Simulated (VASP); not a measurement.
Input:

```
CELL_PARAMETERS angstrom
      0.00000     2.92539     2.92539
      2.92539     0.00000     2.92539
      2.92539     2.92539     0.00000
ATOMIC_POSITIONS crystal
  Eu 0.00000 0.00000 0.00000
  S  0.50000 0.50000 0.50000
```

The numbers are results of r2SCAN meta-GGA, VASP's PBE PAW potentials (set 64) (plane waves; VASP), not measurements. Run with 520 eV cut-off, 7×7×7 Γ-centred mesh, Gaussian smearing of 0.050 eV, potentials Eu_2 S.

The 4f electrons are frozen in the core of the lanthanide potential, so 4f levels, which can set the real gap, and their magnetism are missing.

**Question.** Predict the energy per atom (σ→0).

**Answer.** 
```yaml
energy per atom (σ→0): -20.256 eV/atom
```

The compound is EuS in the rock salt structure. It was relaxed first, which changed the volume by -6 %. The start is the result of an earlier pass.
